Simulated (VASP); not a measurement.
Computed with LDA (Ceperley-Alder, Perdew-Zunger), VASP's LDA PAW potentials (set 64) (plane waves; VASP 6.6.1).

VASP ran on this input.

**POSCAR**
```
SnS2
1
    3.5496680000     0.0000000000     0.0000000000
   -1.7748340000     3.0741020000     0.0000000000
    0.0000000000     0.0000000000    16.9362990000
Sn S
1 2
Direct
  0.0000000000   0.0000000000   0.5000000000
  0.3333330000   0.6666670000   0.5866870000
  0.6666670000   0.3333330000   0.4133130000
```

KPOINTS:
```
kpoints
0
gamma
6 6 1
```

**INCAR**
```
ALGO = Normal
EDIFF = 1E-03
EDIFFG = -0.01
ENCUT = 240
IBRION = 2
ISIF = 2
ISMEAR = 0
LASPH = T
LCHARG = F
LMAXMIX = 4
LREAL = F
LWAVE = F
NELM = 100
NSW = 50
PREC = Accurate
SIGMA = 0.2
SYSTEM = SnS2
```

POTCAR, in this order: Sn_d S (LDA.64 set). Program: vasp_std.

What VASP printed:

**OUTCAR**
```
 ion  position               nearest neighbor table
   1  0.000  0.000  0.500-   2 2.52   3 2.52   2 2.52   3 2.52   3 2.52   2 2.52
   2  0.333  0.667  0.587-   1 2.52   1 2.52   1 2.52
   3  0.667  0.333  0.413-   1 2.52   1 2.52   1 2.52
  LATTYP: Found a hexagonal cell.
 ALAT       =     3.5496680000
 C/A-ratio  =     4.7712346619
 Subroutine PRICEL returns:
 Original cell was already a primitive cell.
 Subroutine GETGRP returns: Found 12 space group operations
The static configuration has the point symmetry D_3d.
The dynamic configuration has the point symmetry D_3d.
 Subroutine INISYM returns: Found 12 space group operations
 Subroutine IBZKPT returns following result:
 Found      7 irreducible k-points:

 Following reciprocal coordinates:
            Coordinates               Weight
  0.000000  0.000000  0.000000      1.000000
  0.166667 -0.000000  0.000000      6.000000
  0.333333 -0.000000  0.000000      6.000000
  0.500000 -0.000000  0.000000      3.000000
  0.166667  0.166667  0.000000      6.000000
  0.333333  0.166667  0.000000     12.000000
  0.333333  0.333333  0.000000      2.000000
...
```

File OSZICAR:
```
       N       E                     dE             d eps       ncg     rms          rms(c)
DAV:   1     0.140726953553E+03    0.14073E+03   -0.90737E+03   286   0.788E+02
DAV:   2    -0.248793360981E+01   -0.14321E+03   -0.14234E+03   324   0.234E+02
DAV:   3    -0.151711735374E+02   -0.12683E+02   -0.12669E+02   289   0.815E+01
DAV:   4    -0.154255320177E+02   -0.25436E+00   -0.25430E+00   361   0.126E+01
DAV:   5    -0.154293664279E+02   -0.38344E-02   -0.38343E-02   364   0.127E+00    0.101E+01
DAV:   6    -0.149419582490E+02    0.48741E+00   -0.10891E+00   354   0.111E+01    0.701E+00
DAV:   7    -0.148940561025E+02    0.47902E-01   -0.51158E-01   316   0.490E+00    0.909E-01
DAV:   8    -0.148782739351E+02    0.15782E-01   -0.91468E-02   315   0.296E+00    0.653E-01
DAV:   9    -0.148782927616E+02   -0.18827E-04   -0.44959E-03   316   0.427E-01
   1 F= -.14878293E+02 E0= -.14878293E+02  d E =-.148783E+02
       N       E                     dE             d eps       ncg     rms          rms(c)
DAV:   1    -0.148832793461E+02   -0.50054E-02   -0.53281E-01   246   0.341E+00    0.282E-01
DAV:   2    -0.148854411887E+02   -0.21618E-02   -0.25574E-02   314   0.851E-01    0.151E-01
DAV:   3    -0.148853552440E+02    0.85945E-04   -0.35939E-04   193   0.142E-01
   2 F= -.14885355E+02 E0= -.14885355E+02  d E =-.706248E-02
       N       E                     dE             d eps       ncg     rms          rms(c)
DAV:   1    -0.148857296413E+02   -0.28845E-03   -0.23007E-01   242   0.218E+00    0.219E-01
DAV:   2    -0.148866623968E+02   -0.93276E-03   -0.11306E-02   320   0.560E-01    0.118E-01
DAV:   3    -0.148866257184E+02    0.36678E-04   -0.16035E-04   140   0.103E-01
   3 F= -.14886626E+02 E0= -.14886626E+02  d E =-.833296E-02
```

File OUTCAR:
```
------------------------ aborting loop because EDIFF is reached ----------------------------------------
  FORCE on cell =-STRESS in cart. coord.  units (eV):
  Direction    XX          YY          ZZ          XY          YZ          ZX
  --------------------------------------------------------------------------------------
  Total        0.5813749      0.5813747     -0.8619913      0.0000000      0.0000000     -0.0000000
  in kB        5.0401371      5.0401350     -7.4728965      0.0000000      0.0000000     -0.0000000
  external PRESSURE =       0.8691252 kB  Pullay stress =       0.0000000 kB
  volume of cell :      184.81
      direct lattice vectors                 reciprocal lattice vectors
     3.549668000  0.000000000  0.000000000     0.281716487  0.162649125  0.000000000
    -1.774834000  3.074102000  0.000000000     0.000000000  0.325298250  0.000000000
     0.000000000  0.000000000 16.936299000     0.000000000  0.000000000  0.059044777
  FREE ENERGIE OF THE ION-ELECTRON SYSTEM (eV)
  ---------------------------------------------------
  free  energy   TOTEN  =       -14.8866257184 eV

  energy  without entropy=      -14.8866256368  energy(sigma->0) =      -14.88662568

 reached required accuracy - stopping structural energy minimisation
```
(Selected blocks of OUTCAR.)

CONTCAR:
```
SnS2
   1.00000000000000
     3.5496680000000000    0.0000000000000000    0.0000000000000000
    -1.7748340000000000    3.0741019999999999    0.0000000000000000
     0.0000000000000000    0.0000000000000000   16.9362990000000018
  Sn              S
     1     2
Direct
     0.0000000000000000    0.0000000000000000    0.5000000000000000
     0.3333330000000032    0.6666669999999968    0.5882230814652433
     0.6666669999999968    0.3333330000000032    0.4117769185347567
```

OUTCAR:
```
 val. band max:       -2.6207517354   @ k =   0.1667  -0.0000   0.0000

 cond. band min:      -1.1933183949   @ k =   0.5000  -0.0000   0.0000


 Fermi energy:        -1.8965829763

 k-point     1 :       0.0000    0.0000    0.0000
  band No.  band energies     occupation
      1     -23.4584      2.00000
      2     -23.4584      2.00000
      3     -23.3933      2.00000
      4     -23.3601      2.00000
      5     -23.3601      2.00000
      6     -16.6334      2.00000
      7     -14.7089      2.00000
      8      -7.9724      2.00000
      9      -3.9259      2.00000
     10      -3.0873      2.00000
     11      -3.0873      2.00000
     12      -2.6564      2.00000
     13      -2.6564      2.00000
     14       0.0380      0.00000
     15       1.2622      0.00000
     16       2.9174      0.00000
     17       2.9174      0.00000

 k-point     2 :       0.1667   -0.0000    0.0000
  band No.  band energies     occupation
      1     -23.4799      2.00000
      2     -23.4373      2.00000
      3     -23.3810      2.00000
      4     -23.3715      2.00000
      5     -23.3593      2.00000
      6     -16.2914      2.00000
      7     -14.4440      2.00000
      8      -8.0066      2.00000
      9      -4.9256      2.00000
     10      -3.8826      2.00000
     11      -3.7853      2.00000
     12      -3.7140      2.00000
     13      -2.6208      2.00000
     14       0.5314      0.00000
     15       2.0788      0.00000
     16       3.0629      0.00000
     17       3.5362      0.00000

 k-point     3 :       0.3333   -0.0000    0.0000
  band No.  band energies     occupation
      1     -23.5314      2.00000
      2     -23.4108      2.00000
      3     -23.4059      2.00000
      4     -23.3408      2.00000
      5     -23.3361      2.00000
      6     -15.3499      2.00000
      7     -13.9088      2.00000
      8      -8.8576      2.00000
      9      -6.7608      2.00000
     10      -5.0577      2.00000
     11      -4.6557      2.00000
...
```

At this cut-off the stress carries a Pulay error, which pulls relaxed volumes low. The cell holds a wide vacuum, so values per volume refer to the whole cell.  Unless said otherwise, spin-orbit coupling is left out, though it shifts the bands of the heavy elements here.

The cell is a sheet with vacuum, built from a generated structure.
